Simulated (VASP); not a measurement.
OSZICAR of a VASP run on TaC (rock salt):

File OSZICAR:
```
       N       E                     dE             d eps       ncg     rms          rms(c)
DAV:   1     0.849936280855E+02    0.84994E+02   -0.84090E+03  2640   0.133E+03
DAV:   2    -0.173327276801E+02   -0.10233E+03   -0.98481E+02  3036   0.319E+02
DAV:   3    -0.210007691391E+02   -0.36680E+01   -0.35909E+01  3336   0.540E+01
DAV:   4    -0.210664933839E+02   -0.65724E-01   -0.65158E-01  3256   0.675E+00
DAV:   5    -0.210677490037E+02   -0.12556E-02   -0.12447E-02  3429   0.714E-01    0.221E+01
DAV:   6    -0.165567635546E+02    0.45110E+01   -0.26501E+01  2916   0.374E+01    0.746E+00
DAV:   7    -0.164610527825E+02    0.95711E-01   -0.69042E-01  2972   0.707E+00    0.520E+00
DAV:   8    -0.164553011103E+02    0.57517E-02   -0.96336E-02  2907   0.333E+00    0.754E-01
DAV:   9    -0.164527284513E+02    0.25727E-02   -0.18222E-02  3067   0.905E-01    0.282E-01
DAV:  10    -0.164528659339E+02   -0.13748E-03   -0.25233E-03  3141   0.450E-01    0.397E-02
DAV:  11    -0.164528646445E+02    0.12894E-05   -0.81287E-05  3149   0.946E-02    0.183E-02
DAV:  12    -0.164528704864E+02   -0.58419E-05   -0.48125E-05  3063   0.668E-02    0.944E-03
DAV:  13    -0.164528687014E+02    0.17850E-05   -0.19797E-06  3054   0.160E-02    0.313E-03
DAV:  14    -0.164528682793E+02    0.42213E-06   -0.93919E-07  2929   0.912E-03    0.752E-04
DAV:  15    -0.164528681328E+02    0.14652E-06   -0.51814E-08  1422   0.225E-03    0.374E-04
DAV:  16    -0.164528681399E+02   -0.71097E-08   -0.53502E-09  1413   0.874E-04
   1 F= -.16452868E+02 E0= -.16452868E+02  d E =0.000000E+00
```

**Question.** Which electronic solver shows in the log?

**Answer.** It is blocked Davidson (ALGO = Normal, or the opening steps of other solvers). The INCAR had ALGO = Normal.

**Question.** Can the final energy be trusted as converged?

**Answer.** The calculation finished and met its thresholds. It stopped with EDIFF = 1E-7, NELM = 100 (vdW-DF2, plane waves, VASP's PBE PAW potentials (set 64)).

The compound is TaC in the rock salt structure. It was relaxed first, which changed the volume by +7 %. The electron count is odd and the run is not spin-polarised, which forces a metal.
